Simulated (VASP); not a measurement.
Input of a VASP 6.6.1 run:

INCAR

```
SYSTEM = LiRu
  ALGO = Fast
  EDIFF = 1E-6
  ENCUT = 520
  GGA = PE
  ISIF = 2
  ISMEAR = 0
  LASPH = .True.
  LCHARG = .False.
  LREAL = .False.
  LWAVE = .False.
  NBANDS = 16
  NELM = 80
  PREC = Accurate
  SIGMA = 0.1
```

The input KPOINTS:

```
k-points
0
Gamma
  6 6 6
  0 0 0
```

The input POSCAR:

```
LiRu
1.0
    2.7158355317      0.0000000000      0.0000000000
    0.0000000000      2.7158355317      0.0000000000
    0.0000000000      0.0000000000      3.5596844291
Li Ru
1 1
Direct
    0.5000000000      0.5000000000      0.5000000000
    0.0000000000      0.0000000000      0.0000000000
```

Potentials or basis: VASP PAW PBE potentials, release 64 (Li_sv, Ru_pv).

The run is started by

```console
$ cat potpaw_PBE.64/Li_sv/POTCAR potpaw_PBE.64/Ru_pv/POTCAR > POTCAR
$ mpirun -np 1 vasp_std > vasp.out
```

Q: Estimate the band gap on the k mesh.

A: None (metal or under the smearing width).

Caveat: the k mesh is coarse (spacing up to 0.39 Å⁻¹), so the values aren't converged.

Timing: the PBE single point behind this (2 atoms in its input) needed 12 s (wall time) on one MPI rank of Intel Xeon 6975P-C. The host was shared with other jobs, which can slow a run.
